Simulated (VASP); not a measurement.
Input of a VASP 6.6.1 run:

Contents of INCAR:

```
  PREC = Accurate
  ENCUT = 520
  EDIFF = 1E-7
  ISMEAR = 0
  SIGMA = 0.02
  LREAL = F
  LASPH = T
  NELM = 150
  ALGO = Normal
  ISIF = 2
  LWAVE = F
  LCHARG = F
  ISPIN = 2
  MAGMOM = 7.56 0 0
  LORBIT = 11
  LMAXMIX = 6
  LDAU = T
  LDAUTYPE = 2
  LDAUL = 3 -1
  LDAUU = 6 0
  LDAUJ = 0 0
  LDAUPRINT = 1
  LDIPOL = T
  IDIPOL = 3
  DIPOL = 0.5 0.5 0.500
  GGA = PE
  IVDW = 12
  NBANDS = 26
```

File KPOINTS:

```
regular mesh
0
Gamma
  6 6 1
```

File POSCAR:

```
EuCl2
1.0
    4.1310850416      0.0000000000      0.0000000000
   -2.0655425208      3.5776245912      0.0000000000
    0.0000000000      0.0000000000     32.0000000000
Eu Cl
1 2
Direct
    0.0000000000      0.0000000000      0.5000000000
    0.3333333333      0.6666666667      0.5519144449
    0.3333333333      0.6666666667      0.4480855551
```

Potentials or basis: VASP PAW PBE potentials, release 64 (Eu, Cl).

Run with:

```sh
$ cat potpaw_PBE.64/Eu/POTCAR potpaw_PBE.64/Cl/POTCAR > POTCAR
$ mpirun -np 1 vasp_std > vasp.out
```

(1) What does it give for the largest force?

(2) What does it give for the band gap on the k mesh?

## Answers

(1) 0.020 eV/Å.

(2) 2.79 eV, indirect (least direct gap 2.82 eV).

Caveat: spin-orbit coupling is left out, which moves the levels of the heavy elements.

The PBE+D3(BJ)+U single point behind this (3 atoms in its input) took 12 min (wall time) on one MPI rank of AMD EPYC 7R13 (Zen 3). The host was shared, so the time is rough.
